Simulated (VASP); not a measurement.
The cell holds one TiS2 (1T layered) monolayer, with vacuum along c.

Consider the following.

```yaml
crystal:
  lattice:
    - [3.42615, 0.00000, 0.00000]
    - [-1.71308, 2.96713, 0.00000]
    - [0.00000, 0.00000, 19.58662]
  atoms:
    - { symbol: S, position: [0.66667, 0.33333, 0.42834] }
    - { symbol: S, position: [0.33333, 0.66667, 0.57166] }
    - { symbol: Ti, position: [0.00000, 0.00000, 0.50000] }
```

Method: r2SCAN meta-GGA, VASP's PBE PAW potentials (set 64) (plane waves; VASP). Numerical set-up: 400 eV cut-off, 18×18×1 Γ-centred mesh, first-order Methfessel-Paxton smearing of 0.10 eV, potentials S Ti_sv.

Problem. Predict its energy to cut it from the bulk, per area.

Solution. 
- energy to cut it from the bulk, per area = 5.6 meV/Å²

The cell is a sheet with vacuum, built from TiS2 (1T layered).
